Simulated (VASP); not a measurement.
A convergence study with VASP on Ag (fcc): one setting is varied, all else stays as given below, so the limit is that of these other settings. Each run relaxes cell and ions from the cell shown.

```yaml
crystal:
  lattice:
    - [0.00000, 2.04500, 2.04500]
    - [2.04500, 0.00000, 2.04500]
    - [2.04500, 2.04500, 0.00000]
  atoms:
    - { symbol: Ag, position: [0.00000, 0.00000, 0.00000] }
```

All values below come from PBEsol GGA, VASP's PBE PAW potentials (set 64) (plane waves; VASP). The tightest run used: 550 eV cut-off, 20×20×20 Γ-centred mesh, first-order Methfessel-Paxton smearing of 0.10 eV, potentials Ag.

Problem. The settings run are 2×2×2 mesh; 3×3×3 mesh; 4×4×4 mesh; 5×5×5 mesh; 6×6×6 mesh; 7×7×7 mesh; 8×8×8 mesh; 9×9×9 mesh; 10×10×10 mesh; 11×11×11 mesh; 12×12×12 mesh; 14×14×14 mesh; 15×15×15 mesh; 16×16×16 mesh; 17×17×17 mesh; 18×18×18 mesh; 19×19×19 mesh; 20×20×20 mesh. From which on does the relaxed volume stay within 0.1 Å³/atom of the tightest run?

Solution. From 7×7×7 mesh on: it is off by 0.059 there and by no more than 0.1 in any finer run, while 6×6×6 mesh is off by 0.111.
| setting | relaxed volume (Å³/atom) | E (eV/atom) | irreducible k-points | difference judged (Å³/atom) |
|---|---|---|---|---|
| 2×2×2 mesh | 20.009 | -1.4315 | 3 | 3.385 |
| 3×3×3 mesh | 16.171 | -3.6449 | 4 | 0.454 |
| 4×4×4 mesh | 16.792 | -3.1219 | 8 | 0.167 |
| 5×5×5 mesh | 16.493 | -3.4317 | 10 | 0.131 |
| 6×6×6 mesh | 16.736 | -3.2359 | 16 | 0.111 |
| 7×7×7 mesh | 16.566 | -3.3612 | 20 | 0.059 |
| 8×8×8 mesh | 16.709 | -3.2764 | 29 | 0.084 |
| 9×9×9 mesh | 16.595 | -3.3287 | 35 | 0.030 |
| 10×10×10 mesh | 16.660 | -3.2937 | 47 | 0.035 |
| 11×11×11 mesh | 16.562 | -3.3133 | 56 | 0.063 |
| 12×12×12 mesh | 16.625 | -3.3037 | 72 | 0.001 |
| 14×14×14 mesh | 16.601 | -3.3095 | 104 | 0.023 |
| 15×15×15 mesh | 16.602 | -3.3059 | 120 | 0.023 |
| 16×16×16 mesh | 16.620 | -3.3103 | 145 | 0.005 |
| 17×17×17 mesh | 16.610 | -3.3054 | 165 | 0.015 |
| 18×18×18 mesh | 16.624 | -3.3119 | 195 | 0.001 |
| 19×19×19 mesh | 16.609 | -3.3055 | 220 | 0.016 |
| 20×20×20 mesh | 16.625 | -3.3120 | 256 | 0.000 |

The compound is Ag in the fcc structure.
